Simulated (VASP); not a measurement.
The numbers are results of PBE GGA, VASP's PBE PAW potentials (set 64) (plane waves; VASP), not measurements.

Gaps are without spin-orbit coupling.

```json
{
  "volume_per_atom": "22.63 Å^3/atom",
  "band gap (over mesh and band path)": "1.39 eV",
  "smallest direct gap (over mesh and band path)": "1.44 eV"
}
```

Task: Which relaxed crystal gives these values?
(A) RbBr, Fm-3m (225)
(B) PtS2, P-3m1 (164)
(C) BaF2, Fm-3m (225)
(D) CeO2, Fm-3m (225)

Result: B, PtS2, P-3m1 (164)

PtS2 is layered, and PBE without a dispersion correction leaves its layers too far apart (c = 6.14 Å). The volume is therefore too large, and the gaps are those of this over-expanded crystal, not of bulk PtS2 at its real layer spacing.
